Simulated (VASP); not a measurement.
Consider the following.

```xyz
3
Lattice="0.0000 2.9700 2.9700 2.9700 0.0000 2.9700 2.9700 2.9700 0.0000" Properties=species:S:1:pos:R:3 pbc="T T T"
Pb     0.1200     0.0500     0.0000
F      1.4850     1.4850     1.4850
F      4.4550     4.4550     4.4550
```

Level of theory: PBE GGA, VASP's PBE PAW potentials (set 64) (plane waves; VASP). Run with 520 eV cut-off, 5×5×5 Γ-centred mesh, Gaussian smearing of 0.050 eV, potentials Pb_d F.

Question: The ions are relaxed. Give the cell that the relaxation ends in.

Answer: 
```xyz
3
Lattice="0.0000 2.9700 2.9700 2.9700 0.0000 2.9700 2.9700 2.9700 0.0000" Properties=species:S:1:pos:R:3 pbc="T T T"
Pb     0.0372     2.9849     2.9700
F      1.5264     1.5026     1.4854
F      4.4964     4.4726     4.4546
```
Space group Fm-3m (225), at a tolerance of 0.03 Å.

Question: How much energy does the relaxation gain?

Answer: The energy (σ→0) changes by -4.6 meV/atom, in 8 ionic steps.

The compound is PbF2 in the fluorite structure, the β form. In the starting cell atoms are displaced from their ideal sites. This run relaxes the ions in a fixed cell. Symmetry was kept, so distortions that lower it aren't found.
